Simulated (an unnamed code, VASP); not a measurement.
# SiO2 (P4_2/mnm): VASP beside the unnamed code

Aim: how closely do two programs agree when they are given the same cell, functional and k mesh? The cell is taken from a series of runs on this material, whose earlier steps may have relaxed, scaled, displaced or heated it; both programs get it as it stands.

Program: the unnamed code. Level of theory: plane waves, with VASP 6.6.1 beside it; r2SCAN. Results are calculated unless marked as measured.

### Step 1. Starting point

It takes space group P4_2/mnm (No. 136, tetragonal). The conventional cell has a = 4.194 Å, b = 4.194 Å, c = 2.679 Å, α = 90.00°, β = 90.00°, γ = 90.00°. Nearest to Si lie 6 O at 1.77 to 1.82 Å. Nearest to O lie 3 Si at 1.77 to 1.82 Å. Farther neighbours and most contacts between anions are not listed.

### Step 2. The unnamed code: relaxation of cell and atoms, r2SCAN

The unnamed code runs on its default PAW (the set named soft_2) files.

The relaxed volume is the usual yardstick between codes: in a stiff, nearly cubic crystal its relative difference is about their pressure difference at one cell divided by the bulk modulus.

Input file input.yaml:

```yaml
crystal:
  lattice:
    - [4.1943467, 0.0, 0.0]
    - [0.0, 4.1943467, 0.0]
    - [0.0, 0.0, 2.6785477]
  atoms:
    - { symbol: Si, position: [0.0, 0.0, 0.0] }
    - { symbol: Si, position: [0.5, 0.5, 0.5] }
    - { symbol: O, position: [0.3060385, 0.3060385, 0.0] }
    - { symbol: O, position: [0.6939615, 0.6939615, 0.0] }
    - { symbol: O, position: [0.1939615, 0.8060385, 0.5] }
    - { symbol: O, position: [0.8060385, 0.1939615, 0.5] }
basis:
  ecutwfc: 500
  xc_grid: 2
hamiltonian:
  xc: r2scan
kpoints:
  mp_grid: { grid: [7, 7, 10] }
scf:
  occupations: { method: fixed }
  max_iter: 100
relax:
  f_tol: 0.005
  max_steps: 60
  cell: {}
output:
  forces: true
  stress: true
checkpoint:
  write: "../cell.run"
  compress: false
  write_wavefunctions: false
  write_every: 100000
```

On the command line:

```sh
$ dft run input.yaml --threads 4 --pin off --max-ram 9420MiB --backend cpu --events-out ev --progress --plain --runs-dir out
```

Numbers of over 12 decimals in the logs are rounded to 6 here.

Output:

```text
Engine: dft, aarch64-unknown-linux-gnu
Pseudopotentials: kind: paw
Pseudopotential: Si, paw, valence charge 4, recommended cutoff 500 eV (meta_gga), Si.paw
Pseudopotential: O, paw, valence charge 6, recommended cutoff 500 eV (meta_gga), O.paw
Functional definition: r2SCAN
  parameter k0 = 0.174
  parameter k1 = 0.065
  parameter a1 = 4.9479
  exchange = r2scan_x(k0 = k0, k1 = k1, a1 = a1)
  correlation = r2scan_c
Crystal: 6 atoms, lattice volume = 47.122 Å³
Basis set: ecut = 500 eV, 1177 PW (Γ), exchange–correlation on 64×64×40 points (8 copies of the dense FFT grid, shifted against one another)
Bands: 22, of which v1, the nominal top of the filled ones, is band 16 counted from 1 (15 counted from 0)
Symmetry: 16 space group operations
Space group: P42/mnm (ITA 136), of the structure as read, at distance tolerance 3.6e-5 Å
k-points: 60 of 490
Non-local potential: Si, projectors of the file, l = 0: 2, l = 1: 2, l = 2: 2
Non-local potential: O, projectors of the file, l = 0: 2, l = 1: 2, l = 2: 1
PAW form: soft (Blöchl's): semilocal exchange-correlation on the pseudo side does not see the compensation charge
PAW frozen core: Si, regenerated for the run's functional (the file was generated under x = pbe(κ = 0.804, μ = 0.219515), c = pbe(β = 0.066725))
PAW frozen core: O, regenerated for the run's functional (the file was generated under x = pbe(κ = 0.804, μ = 0.219515), c = pbe(β = 0.066725))
PAW one-centre angular grid: Si, 302 points (default); XC on 160 Gauss nodes
PAW one-centre angular grid: O, 302 points (default); XC on 160 Gauss nodes
Initial density: superposition of atomic densities (neutral atoms: chi_scale 0, normalization atom), corrected by the library's trained network
Initial wavefunctions: pseudopotential atomic-orbital guess
Functional: x = r2scan, c = r2scan; τ floored in thin density (d = 2e-4 eV/Å³)
SCF iter   1: F=—  HF=-3559.041111 eV  |F-HF|=—  |Δ(HF+E_count)|=         —  Δρ=1.16e-2  dr2=5.84e-2  dr2_τ=5.10e-1  ethr=1.77e-3  ⟨swp⟩=4.9  Hψ=6063  notcnv=0  defer=237
preconditioner: auto → none  [insulator: Δε(μ)=6.302 eV  Ē_g=20.061 eV  n_scr=10 (ndim 8)  ℏωp=30.6 eV  f_vac=0.000  ε∞_Penn≈3.3]
SCF iter   2: F=—  HF=-3559.332806 eV  |F-HF|=—  |Δ(HF+E_count)|=   2.92e-1  Δρ=6.38e-3  dr2=7.28e-3  dr2_τ=1.52e-3  ethr=1.83e-4  ⟨swp⟩=3.0  Hψ=2999  notcnv=0  defer=240
SCF iter   3: F=—  HF=-3559.333626 eV  |F-HF|=—  |Δ(HF+E_count)|=   8.19e-4  Δρ=1.89e-3  dr2=6.51e-4  dr2_τ=1.10e-4  ethr=2.27e-5  ⟨swp⟩=3.0  Hψ=2147  notcnv=0  defer=180
automatic band count: iteration 3 solves 21 bands in place of 22: the levels show a gap, and the empty bands left out lie too high to hold charge; the band table lists the bands solved (type scf.n_extra_bands for more)
SCF iter   4: F=—  HF=-3559.333679 eV  |F-HF|=—  |Δ(HF+E_count)|=   5.27e-5  Δρ=2.18e-4  dr2=1.25e-5  dr2_τ=1.47e-6  ethr=2.03e-6  ⟨swp⟩=2.1  Hψ=2087  notcnv=0  defer=180
SCF iter   5: F=—  HF=-3559.333678 eV  |F-HF|=—  |Δ(HF+E_count)|=   5.38e-7  Δρ=8.09e-5  dr2=2.53e-6  dr2_τ=1.35e-7  ethr=3.89e-8  ⟨swp⟩=2.0  Hψ=2040  notcnv=0  defer=81
SCF iter   6: F=—  HF=-3559.333678 eV  |F-HF|=—  |Δ(HF+E_count)|=   7.99e-8  Δρ=2.06e-5  dr2=1.52e-7  dr2_τ=4.30e-9  ethr=7.92e-9  ⟨swp⟩=2.6  Hψ=2247  notcnv=0  defer=81
SCF iter   7: F=-3559.333678 eV  HF=-3559.333678 eV  |F-HF|=3.42e-10  |Δ(HF+E_count)|=   1.29e-8  Δρ=1.88e-6  dr2=1.23e-9  dr2_τ=5.13e-11  ethr=3.13e-10  ⟨swp⟩=4.4  Hψ=4385  notcnv=0
SCF 1 converged in 7 iterations: F = -3559.333678 eV  dr2 = 1.23e-9
  greatest PAW one-centre occupation: 0.868 electrons in one spin orbital (limit 2), on the O atom at site 3 (counted from 0), in its partial waves of l = 0
relax step   1: F+E_penalty+E_count = -3559.33367809 eV  Δ(F+E_penalty+E_count) = +0.000e0 eV  max|allowed force component| = 4.021e-2 eV/Å  Δτ_max = 0.0000 Å  P = -2.762 GPa  Ω = 47.122 Å³  (7 SCF iters, dr2 threshold 1.00e-7 eV, accepted)
[...]
relax step   2: F+E_penalty+E_count = -3559.33618792 eV  Δ(F+E_penalty+E_count) = -2.510e-3 eV  max|allowed force component| = 2.608e-2 eV/Å  Δτ_max = 0.0001 Å  P = -1.547 GPa  Ω = 46.950 Å³  energy of the carried Pulay correction = +1.273e-4 eV  (4 SCF iters, dr2 threshold 6.00e-7 eV, accepted)
[...]
relax step   3: F+E_penalty+E_count = -3559.33744826 eV  Δ(F+E_penalty+E_count) = -1.260e-3 eV  max|allowed force component| = 4.562e-3 eV/Å  Δτ_max = 0.0001 Å  P = +0.026 GPa  Ω = 46.736 Å³  energy of the carried Pulay correction = +2.861e-4 eV  (4 SCF iters, dr2 threshold 6.00e-7 eV, accepted)
[...]
relax step   4: F+E_penalty+E_count = -3559.33744966 eV  Δ(F+E_penalty+E_count) = -1.402e-6 eV  max|allowed force component| = 1.203e-3 eV/Å  Δτ_max = 0.0003 Å  P = +0.004 GPa  Ω = 46.744 Å³  energy of the carried Pulay correction = +2.796e-4 eV  (4 SCF iters, dr2 threshold 9.71e-9 eV, accepted)
[...]
relax step   5: F+E_penalty+E_count = -3559.33744967 eV  Δ(F+E_penalty+E_count) = -5.772e-9 eV  max|allowed force component| = 1.662e-4 eV/Å  Δτ_max = 0.0000 Å  P = +0.001 GPa  Ω = 46.745 Å³  energy of the carried Pulay correction = +2.790e-4 eV  (4 SCF iters, accepted)
[...]
relax step   6: F+E_penalty+E_count = -3559.33714507 eV  Δ(F+E_penalty+E_count) = +3.046e-4 eV  max|allowed force component| = 2.123e-4 eV/Å  Δτ_max = 0.0000 Å  P = +0.011 GPa  Ω = 46.745 Å³  stress off target by 1.19e-2 GPa  SCF on the basis re-selected at this cell (its energy is not comparable with the rows above)  (4 SCF iters)
basis re-selected at this cell: Δ(F+E_penalty+E_count) = +3.046e-4 eV, ΔP = +0.010 GPa vs the last step (what re-selecting the basis moved, of the pressure what is left beyond the Pulay correction that the steps carried, after the strain that the cell walked since its last selection, with what the two solves' SCF thresholds leave and, on support functions, any second-order correction that the steps lacked; it is no m [...]
SCF converged after 4 iterations
Free energy (F): -3559.337145 eV
Harris-Foulkes:  -3559.337145 eV  (|F-HF|=5.91e-12)
Internal energy: -3559.337145 eV  (E = F + TS)
E sigma→0 (E₀):  -3559.337145 eV
Fermi energy:    10.117815 eV
--- Per-component energies (eV) ---
  E_band       = 42.589330
  E_kinetic    = 820.131022
  E_local      = -1224.594385  (includes V_loc(G=0)·N_el)
  E_nonlocal   = 231.725455
  E_hartree    = 437.777611
  E_xc         = -404.028342
  E_vxc        = -533.687594  (∫ρ·V_xc dr)
  E_paw        = -1683.069496  (= ΣΔE_a)
  E_vpaw       = -158.449519  (= ΣTr[D̂ρ^β])
  E_aug_tail   = 0.004654  (compensation charges beyond the density's cutoff)
  E_vtau       = 31.904380  (kinetic-family band-sum trace: ∫τ·v_τ [+ j·A + Jᵃ·Aᵃ] dr)
  E_ewald      = -1737.003034
  E_core_change = -0.280630  (= ΣΔE_core)
  E_smearing   = -0.000000  (= −TS)
  E_closure    = -0.000000  (closes the sum)
  Σ components = -3559.337145   (vs F -3559.337145, Δ=0.00e0)
--- Forces (eV/Å), atoms counted from 1 ---
  atom   1  Si     0.00000000     0.00000000     0.00000000
  atom   2  Si     0.00000000     0.00000000     0.00000000
  atom   3  O     -0.00021226    -0.00021226     0.00000000
  atom   4  O      0.00021226     0.00021226    -0.00000000
  atom   5  O      0.00021226    -0.00021226    -0.00000000
  atom   6  O     -0.00021226     0.00021226     0.00000000
  max |Σ_I F_I| component: 2.60e-18 eV/Å
--- Stress (GPa, compression-positive) ---
        0.011901       0.000000       0.000000
        0.000000       0.011901       0.000000
        0.000000       0.000000       0.008566
  P = ⅓ Tr σ = 0.0108 GPa (0.108 kbar)
--- Relaxed structure (5 steps of the walk, 5 accepted, 1 SCFs on fresh bases) ---
  F+E_penalty+E_count = -3559.33714507 eV   max|allowed force component| = 2.123e-4 eV/Å   (the final SCF, on the basis selected at the relaxed cell)
  cell:  # Å, volume = 46.7453 Å³
    - [4.185150, 0, 0.0]
    - [0, 4.185150, 0.0]
    - [0.0, 0.0, 2.668796]
  atoms:
    - { symbol: Si, position: [0, 0, 0.0] }
    - { symbol: Si, position: [0.500000, 0.500000, 0.500000] }
    - { symbol: O, position: [0.306102, 0.306102, 0.0] }
    - { symbol: O, position: [0.693898, 0.693898, 0.0] }
    - { symbol: O, position: [0.193898, 0.806102, 0.500000] }
    - { symbol: O, position: [0.806102, 0.193898, 0.500000] }
```

Elapsed: 8.7 s, on 4 threads of Arm Neoverse V1, shared host; peak memory 0.39 GiB.

(Continued in part 2 of 2.)

[Lines on the potential files, build, host, timing and source positions are cut from VASP's logs without a mark.]

[Logs are printed without paths, hosts, clocks, repeated set-up lines and the standing remarks that a program may print on its own settings, such as how far it seeks lower states.]

[Hosts, paths, dates, database ids (printed as entryN), source tags and the programs' standing remarks are cut or masked in the printed files.]

[VASP runs that did not converge can be left out without a line of their own.]
